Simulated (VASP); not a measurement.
Computed with modified Becke-Johnson potential (mBJ) with spin-orbit coupling, VASP's PBE PAW potentials (set 64) (plane waves; VASP).

The input files of a VASP run:

**KPOINTS**
```
Automatic mesh
0
Gamma
4 6 6
0 0 0
```

**POSCAR**
```
GaP
5.4185490
  1.0000000502   0.0000000000   0.0000000000
  0.0000000000   0.7099707297   0.0000000000
  0.0000000000   0.0000000000   0.7099707297
Ga P
2 2
Cartesian
  0.0000000000   0.0000000000   0.0000000000
  0.5000000251   0.3549853648   0.3549853648
  0.2500000125   0.0000000000   0.3549853648
  0.7500000376   0.3549853648   0.0000000000
```

**KPOINTS_OPT**
```
k-points along high-symmetry lines
15
Line-mode
Reciprocal
  0.000000   0.000000   0.000000 ! GAMMA
  0.500000   0.500000   0.000000 ! S

  0.000000   0.000000   0.000000 ! GAMMA
  0.000000   0.000000   0.500000 ! Z

  0.000000   0.000000   0.000000 ! GAMMA
  0.500000   0.000000   0.000000 ! X

  0.000000   0.000000   0.000000 ! GAMMA
  0.000000   0.500000   0.000000 ! Y

  0.000000   0.000000   0.000000 ! GAMMA
  0.500000   0.000000   0.500000 ! U

  0.000000   0.000000   0.000000 ! GAMMA
  0.000000   0.500000   0.500000 ! T

  0.500000   0.500000   0.000000 ! S
  0.500000   0.500000   0.500000 ! R

  0.000000   0.000000   0.500000 ! Z
  0.500000   0.500000   0.500000 ! R
```

### INCAR
```
SYSTEM = GaP
PREC = Accurate; ENCUT = 400; LREAL = .False.
LASPH = .True.
EDIFF = 1E-6; NELM = 200; ALGO = Normal
LMAXMIX = 4; LMIXTAU = .True.
ISMEAR = 0; SIGMA = 0.05
METAGGA = MBJ; GGA_COMPAT = .False.
MAGMOM = 12*0; LSORBIT = .True.
ISIF = 0
LWAVE = .False.; LCHARG = .False.; LORBIT = 11
```

POTCAR, in this order: Ga_d P (PBE.64 set). Program: vasp_ncl.

The resulting files:

**OSZICAR**
```
       N       E                     dE             d eps       ncg     rms          rms(c)
DAV:   1     0.555693476862E+03    0.55569E+03   -0.14303E+04  3340   0.207E+03
DAV:   2     0.303440056162E+03   -0.25225E+03   -0.24476E+03  3420   0.507E+02
DAV:   3     0.262304422827E+03   -0.41136E+02   -0.39784E+02  3620   0.158E+02
DAV:   4     0.259821514045E+03   -0.24829E+01   -0.24674E+01  3896   0.388E+01
DAV:   5     0.259743618851E+03   -0.77895E-01   -0.77661E-01  4224   0.660E+00    0.794E+00
DAV:   6     0.260957204051E+03    0.12136E+01   -0.17842E+01  3536   0.525E+01    0.552E+00
DAV:   7     0.260960223355E+03    0.30193E-02   -0.28941E+01  3320   0.249E+01    0.492E+00
DAV:   8     0.258163134271E+03   -0.27971E+01   -0.10128E+01  3616   0.153E+01    0.387E+00
DAV:   9     0.260481654911E+03    0.23185E+01   -0.23403E+00  3392   0.664E+00    0.270E+00
DAV:  10     0.261794987669E+03    0.13133E+01   -0.18400E+00  3620   0.718E+00    0.281E+00
DAV:  11     0.262186690952E+03    0.39170E+00   -0.36770E-01  3764   0.327E+00    0.426E+00
DAV:  12     0.262124776998E+03   -0.61914E-01   -0.74417E-02  3588   0.197E+00    0.457E+00
DAV:  13     0.262171865970E+03    0.47089E-01   -0.35509E-03  3976   0.450E-01    0.448E+00
DAV:  14     0.261728338255E+03   -0.44353E+00   -0.75682E-02  3256   0.201E+00    0.518E+00
DAV:  15     0.260630564531E+03   -0.10978E+01   -0.38814E-01  3192   0.402E+00    0.108E+01
DAV:  16     0.260614163273E+03   -0.16401E-01   -0.34764E-02  4048   0.119E+00    0.110E+01
DAV:  17     0.260682694070E+03    0.68531E-01   -0.76834E-03  3288   0.745E-01    0.104E+01
DAV:  18     0.260402737990E+03   -0.27996E+00   -0.18000E-01  3532   0.322E+00    0.119E+01
DAV:  19     0.259996237799E+03   -0.40650E+00   -0.23782E-01  3552   0.318E+00    0.129E+01
DAV:  20     0.261899331267E+03    0.19031E+01   -0.34611E-01  3460   0.547E+00    0.362E+00
DAV:  21     0.262513496282E+03    0.61417E+00   -0.83144E-02  3884   0.214E+00    0.892E-01
DAV:  22     0.262401418070E+03   -0.11208E+00   -0.44759E-02  3400   0.161E+00    0.111E+00
DAV:  23     0.262343444759E+03   -0.57973E-01   -0.44847E-02  3452   0.114E+00    0.219E+00
DAV:  24     0.262576355878E+03    0.23291E+00   -0.47588E-02  3552   0.125E+00    0.164E+00
DAV:  25     0.262785338140E+03    0.20898E+00   -0.10121E-02  3568   0.606E-01    0.767E-01
DAV:  26     0.262879348274E+03    0.94010E-01   -0.19561E-03  3620   0.343E-01    0.396E-01
DAV:  27     0.262875489395E+03   -0.38589E-02   -0.66041E-04  3632   0.288E-01    0.472E-01
DAV:  28     0.262906703672E+03    0.31214E-01   -0.15068E-04  3624   0.118E-01    0.328E-01
DAV:  29     0.262938182798E+03    0.31479E-01   -0.13503E-04  3848   0.772E-02    0.151E-01
DAV:  30     0.262944009456E+03    0.58267E-02   -0.17368E-04  3304   0.905E-02    0.136E-01
DAV:  31     0.262963486171E+03    0.19477E-01   -0.68609E-05  3292   0.420E-02    0.445E-02
DAV:  32     0.262972881824E+03    0.93957E-02   -0.13114E-05  3568   0.266E-02    0.144E-02
DAV:  33     0.262974732698E+03    0.18509E-02   -0.74291E-06  2952   0.153E-02    0.154E-02
DAV:  34     0.262972340673E+03   -0.23920E-02   -0.25656E-06  3024   0.118E-02    0.980E-03
DAV:  35     0.262972805524E+03    0.46485E-03   -0.15405E-07  1892   0.396E-03    0.846E-03
DAV:  36     0.262971985009E+03   -0.82051E-03   -0.46418E-07  1728   0.522E-03    0.657E-03
DAV:  37     0.262970606300E+03   -0.13787E-02   -0.26919E-07  1672   0.390E-03    0.755E-03
DAV:  38     0.262970230016E+03   -0.37628E-03   -0.14421E-07  1656   0.271E-03    0.902E-03
DAV:  39     0.262970494483E+03    0.26447E-03   -0.43151E-08  1668   0.195E-03    0.783E-03
DAV:  40     0.262970824359E+03    0.32988E-03   -0.28149E-08  1652   0.125E-03    0.624E-03
DAV:  41     0.262971210238E+03    0.38588E-03   -0.81297E-08  1644   0.259E-03    0.449E-03
DAV:  42     0.262971342564E+03    0.13233E-03   -0.19255E-08  1640   0.140E-03    0.365E-03
DAV:  43     0.262971430839E+03    0.88275E-04   -0.96217E-09  1644   0.958E-04    0.306E-03
DAV:  44     0.262971683354E+03    0.25252E-03   -0.81885E-09  1640   0.741E-04    0.178E-03
DAV:  45     0.262971834177E+03    0.15082E-03   -0.42449E-09  1644   0.591E-04    0.111E-03
DAV:  46     0.262971962361E+03    0.12818E-03   -0.46729E-09  1640   0.579E-04    0.629E-04
DAV:  47     0.262972038831E+03    0.76469E-04   -0.22000E-09  1644   0.420E-04    0.278E-04
DAV:  48     0.262972086463E+03    0.47632E-04   -0.12495E-09  1640   0.314E-04    0.108E-04
DAV:  49     0.262972112135E+03    0.25672E-04   -0.10051E-09  1644   0.291E-04    0.482E-05
DAV:  50     0.262972113540E+03    0.14051E-05   -0.46880E-10  1640   0.229E-04    0.308E-05
DAV:  51     0.262972114392E+03    0.85192E-06   -0.16906E-10  1632   0.126E-04
   1 F= 0.26297211E+03 E0= 0.26297211E+03  d E =-.103644E-16  mag=     0.0000     0.0000     0.0000
       N       E                     dE             ncg
       N       E                     dE             ncg
       N       E                     dE             ncg
       N       E                     dE             ncg
```

File OUTCAR:
```
------------------------ aborting loop because EDIFF is reached ----------------------------------------
  volume of cell :       80.19
      direct lattice vectors                 reciprocal lattice vectors
     5.418549272  0.000000000  0.000000000     0.184551242  0.000000000  0.000000000
     0.000000000  3.847011187  0.000000000     0.000000000  0.259942057  0.000000000
     0.000000000  0.000000000  3.847011187     0.000000000  0.000000000  0.259942057
  FREE ENERGIE OF THE ION-ELECTRON SYSTEM (eV)
  ---------------------------------------------------
  free  energy   TOTEN  =       262.9721143922 eV

  energy  without entropy=      262.9721143922  energy(sigma->0) =      262.97211439

     CMBJ =    1.0000

     CMBJA=   -0.0120

     CMBJB=    1.0230

     CMBJE=    0.5000

    CMBJ =    1.2191

 total charge

# of ion       s       p       d       tot
------------------------------------------
    1        0.743   0.720  10.025  11.488
    2        0.743   0.720  10.025  11.488
    3        0.992   1.589   0.000   2.581
    4        0.992   1.589   0.000   2.581
--------------------------------------------------
tot          3.471   4.618  20.050  28.139

 magnetization (x)

# of ion       s       p       d       tot
------------------------------------------
    1       -0.000  -0.000   0.000  -0.000
    2       -0.000  -0.000   0.000  -0.000
    3        0.000   0.000   0.000   0.000
    4       -0.000   0.000   0.000  -0.000
--------------------------------------------------
tot         -0.000  -0.000   0.000  -0.000

 magnetization (y)

# of ion       s       p       d       tot
------------------------------------------
    1        0.000   0.000   0.000   0.000
    2        0.000   0.000   0.000   0.000
    3        0.000   0.000   0.000   0.000
    4        0.000  -0.000   0.000  -0.000
--------------------------------------------------
tot          0.000   0.000   0.000   0.000

 magnetization (z)

# of ion       s       p       d       tot
------------------------------------------
    1       -0.000   0.000   0.000   0.000
    2       -0.000   0.000   0.000   0.000
    3        0.000  -0.000   0.000  -0.000
    4        0.000  -0.000   0.000  -0.000
--------------------------------------------------
tot         -0.000   0.000   0.000   0.000

 Ion:    1  E_soc:     -0.0109624

 Ion:    2  E_soc:     -0.0109624

 Ion:    3  E_soc:     -0.0008729

 Ion:    4  E_soc:     -0.0008729
```
(Selected blocks of OUTCAR.)

OUTCAR:
```
 val. band max:        4.6467941380   @ k =   0.0000   0.0000   0.0000

 cond. band min:       7.0063890751   @ k =   0.0000   0.0000   0.0000


 Fermi energy:         4.9233092724

 k-point     1 :       0.0000    0.0000    0.0000
  band No.  band energies     occupation
      1     -10.3005      1.00000
      2     -10.3005      1.00000
      3     -10.2526      1.00000
      4     -10.2526      1.00000
      5     -10.2511      1.00000
      6     -10.2511      1.00000
      7     -10.2194      1.00000
      8     -10.2194      1.00000
      9      -9.8470      1.00000
     10      -9.8470      1.00000
     11      -9.8443      1.00000
     12      -9.8443      1.00000
     13      -9.7465      1.00000
     14      -9.7465      1.00000
     15      -9.7433      1.00000
     16      -9.7433      1.00000
     17      -9.7416      1.00000
     18      -9.7416      1.00000
     19      -9.7243      1.00000
     20      -9.7243      1.00000
     21      -7.7093      1.00000
     22      -7.7093      1.00000
     23      -4.7948      1.00000
     24      -4.7948      1.00000
     25      -1.7633      1.00000
     26      -1.7633      1.00000
     27       2.0205      1.00000
     28       2.0205      1.00000
     29       2.0412      1.00000
     30       2.0412      1.00000
     31       4.5577      1.00000
     32       4.5577      1.00000
     33       4.6282      1.00000
     34       4.6282      1.00000
     35       4.6468      1.00000
     36       4.6468      1.00000
     37       7.0064      0.00000
     38       7.0064      0.00000
     39       7.2276      0.00000
     40       7.2276      0.00000
     41       7.6442      0.00000
     42       7.6442      0.00000
     43       9.1118      0.00000
     44       9.1118      0.00000

 k-point     2 :       0.2500    0.0000    0.0000
  band No.  band energies     occupation
      1     -10.2935      1.00000
      2     -10.2935      1.00000
      3     -10.2588      1.00000
      4     -10.2588      1.00000
...
```

mBJ is a potential without an energy functional, so only the levels count.

The compound is GaP in the zinc blende structure. This cell stands for a (110) film, without vacuum, held at an in-plane strain of +0 % and +0 %. It isn't quite cubic: its first axis is slightly too short against the other two, which splits the top of the valence band at Γ.

The band edges in OUTCAR don't make GaP a direct semiconductor. This cell has four atoms, twice the primitive cell, so an X point of the primitive cell's zone folds onto Γ. The mesh also misses the lowest conduction level: along Γ–X of this cell it lies at 6.956 eV, off Γ, for an indirect gap of 2.31 eV.
